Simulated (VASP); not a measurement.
Calculation: LDA (Ceperley-Alder, Perdew-Zunger), VASP's LDA PAW potentials (set 64) (plane waves; VASP 6.6.1).

Input for VASP

**POSCAR**
```
CsBr
1
    3.9355362443     0.0000000000     0.0000000000
   -0.0000000000     3.9355362443     0.0000000000
    0.0000000000    -0.0000000000     3.9355362443
Cs Br
1 1
Direct
  0.0000000000   0.0000000000   0.0000000000
  0.5000000000   0.5000000000   0.5000000000
```

**INCAR**
```
LASPH=.TRUE.   # aspherical one-centre terms
IBRION=2
PSTRESS=50
LREAL=.FALSE.   # projection in real space or not
EDIFF=1E-6
PREC=Accurate
NELM=100
ALGO=Normal   # blocked Davidson
SIGMA=0.05   # width (eV)
ENCUT=500   # plane-wave cut-off (eV)
EDIFFG=-0.02   # ionic stop
NSW=40   # most ionic steps
ISIF=3
LCHARG=.FALSE.
ISMEAR=0
LWAVE=.FALSE.
LMAXMIX=4   # l cut-off of mixed one-centre charges
SYSTEM=CsBr
```

### KPOINTS
```
Automatic mesh
0
Gamma
7 7 7
0 0 0
```

POTCAR, in this order: Cs_sv Br (LDA.64 set). Program: vasp_std.

Unless said otherwise, spin-orbit coupling is left out, though it shifts the bands of the heavy elements here.

Question: What does the run give for the energy per atom (σ→0) and band gap (on the k-mesh)?

Answer: 
```
Property                          Result
------------------------  --------------
energy per atom (σ→0)     -3.327 eV/atom
band gap (on the k-mesh)         4.11 eV
```

File OSZICAR:
```
...
DAV:   6    -0.668937508036E+01    0.18719E+00   -0.28340E-01   540   0.319E+00    0.126E+00
DAV:   7    -0.665672815276E+01    0.32647E-01   -0.13686E-01   584   0.215E+00    0.557E-01
DAV:   8    -0.665504820416E+01    0.16799E-02   -0.88158E-03   572   0.658E-01    0.943E-02
DAV:   9    -0.665480950673E+01    0.23870E-03   -0.35416E-04   556   0.151E-01    0.588E-02
DAV:  10    -0.665481407748E+01   -0.45708E-05   -0.12489E-04   584   0.644E-02    0.219E-02
DAV:  11    -0.665481308070E+01    0.99678E-06   -0.25447E-05   556   0.315E-02    0.329E-03
DAV:  12    -0.665481258408E+01    0.49662E-06   -0.19693E-06   512   0.107E-02
   1 F= -.47525469E+01 E0= -.47525469E+01  d E =-.475255E+01
```

The compound is CsBr in the CsCl type structure. It was relaxed first under an external pressure of 5 GPa. F and E0 in the last line of OSZICAR include the pressure-volume term, so they are enthalpies; the energy per atom leaves it out.
